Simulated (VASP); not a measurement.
MnSb (NiAs type) is relaxed at rising pressure, each step from the one before. Symmetry mostly holds the structure type, and other phases were not tried. The mesh follows the cell, and a change of mesh leaves a small step in the series. The larger drop in volume between 10 and 20 GPa is a real change of the cell: c shortens abruptly from 5.14 to 4.60 Å while a grows, within the same space group.

Here is the system:

```yaml
crystal:
  lattice:
    - [1.95153, -3.38015, 0.00000]
    - [1.95153, 3.38015, 0.00000]
    - [0.00000, 0.00000, 5.28604]
  atoms:
    - { symbol: Mn, position: [0.00000, 0.00000, 0.50000], spin: 2.1 }
    - { symbol: Mn, position: [0.00000, 0.00000, 0.00000], spin: 2.1 }
    - { symbol: Sb, position: [0.33333, 0.66667, 0.25000], spin: -0.1 }
    - { symbol: Sb, position: [0.66667, 0.33333, 0.75000], spin: -0.1 }
```

Method: LDA (Ceperley-Alder, Perdew-Zunger), VASP's LDA PAW potentials (set 64) (plane waves; VASP 6.6.1). Settings: 500 eV cut-off, 9×9×6 Γ-centred mesh, first-order Methfessel-Paxton smearing of 0.10 eV, potentials Mn_pv Sb.

Unless said otherwise, spin-orbit coupling is left out, though it shifts the bands of the heavy elements here.

| P (GPa) | V (Å³/atom) | H − H(0) (eV/atom) | space group | gap on the mesh (eV) | k-mesh |
|---|---|---|---|---|---|
| 0 | 17.43 | 0.000 | P6_3/mmc | 0.00 | 9×9×6 |
| 5 | 16.67 | 0.533 | P6_3/mmc | 0.00 | 9×9×6 |
| 10 | [?] | [?] | P6_3/mmc | 0.00 | 9×9×6 |
| 20 | 15.01 | 1.951 | P6_3/mmc | 0.00 | 9×9×7 |
| 30 | 14.46 | 2.871 | P6_3/mmc | 0.00 | 9×9×7 |
| 45 | [?] | [?] | P6_3/mmc | 0.00 | 9×9×7 |

Problem. Complete the blanks.

Solution. 
- 10, V (Å³/atom): 16.08
- 10, H − H(0) (eV/atom): 1.042
- 45, V (Å³/atom): 13.80
- 45, H − H(0) (eV/atom): 4.193

Pressures at which the relaxation failed are left out.

The compound is MnSb in the NiAs type structure. Every step was started ferromagnetic; other orders were not tried, and the size of the moments was free to change with pressure.
